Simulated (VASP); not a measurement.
A convergence study with VASP on Sb (a7): a few settings are varied, all else stays as given below, so the limit is that of these other settings. The cell's lengths are 1 % over those of the tabulated start and one atom is moved, so it is off equilibrium.

```
CELL_PARAMETERS angstrom
      3.99691    -2.17655     0.00000
      3.99691     2.17655     0.00000
      2.81166     0.00000     3.57873
ATOMIC_POSITIONS crystal
  Sb 0.23350 0.23350 0.23350
  Sb 0.77408 0.77408 0.76650
```

Level of theory: PBE GGA, VASP's PBE PAW potentials (set 64) (plane waves; VASP). The last row used: LREAL = Auto, 600 eV cut-off, 8×8×8 Γ-centred mesh, first-order Methfessel-Paxton smearing of 0.10 eV, potentials Sb.

```
setting                                        E (eV/atom)  pressure (GPa)  largest force (eV/Å)  plane waves
---------------------------------------------  -----------  --------------  --------------------  -----------
ENCUT = 300, LREAL = .FALSE., PREC = Normal        -4.1332            1.76                 0.350          748
ENCUT = 400, LREAL = .FALSE., PREC = Normal        -4.1333            1.76                 0.350         1142
ENCUT = 500, LREAL = .FALSE., PREC = Normal        -4.1334            1.76                 0.350         1596
ENCUT = 600, LREAL = .FALSE., PREC = Normal        -4.1335            1.76                 0.350         2095
ENCUT = 300, LREAL = .FALSE., PREC = Accurate      -4.1332            1.76                 0.350          748
ENCUT = 400, LREAL = .FALSE., PREC = Accurate      -4.1333            1.76                 0.350         1142
ENCUT = 500, LREAL = .FALSE., PREC = Accurate      -4.1334            1.76                 0.350         1596
ENCUT = 600, LREAL = .FALSE., PREC = Accurate      -4.1335            1.76                 0.350         2095
ENCUT = 300, LREAL = Auto, PREC = Normal           -4.1326            1.76                 0.368          748
ENCUT = 400, LREAL = Auto, PREC = Normal           -4.1333            1.74                 0.343         1142
ENCUT = 500, LREAL = Auto, PREC = Normal           -4.1354            1.80                 0.368         1596
ENCUT = 600, LREAL = Auto, PREC = Normal           -4.1346            1.76                 0.359         2095
ENCUT = 300, LREAL = Auto, PREC = Accurate         -4.1337            1.76                 0.352          748
ENCUT = 400, LREAL = Auto, PREC = Accurate         -4.1337            1.74                 0.350         1142
ENCUT = 500, LREAL = Auto, PREC = Accurate         -4.1341            1.77                 0.349         1596
ENCUT = 600, LREAL = Auto, PREC = Accurate         -4.1341            1.74                 0.347         2095
```

With LREAL = Auto (projection in real space), energies and forces scatter from one cutoff to the next, more so at PREC = Normal than at PREC = Accurate. With LREAL = .FALSE. the forces stay the same and the energies barely change.

Left out are rungs that failed or repeat a setting and relaxations that didn't move; long series are thinned to 24 rows.

The compound is Sb in the a7 structure. The cell was not relaxed at this level, it is distorted from the ideal structure.
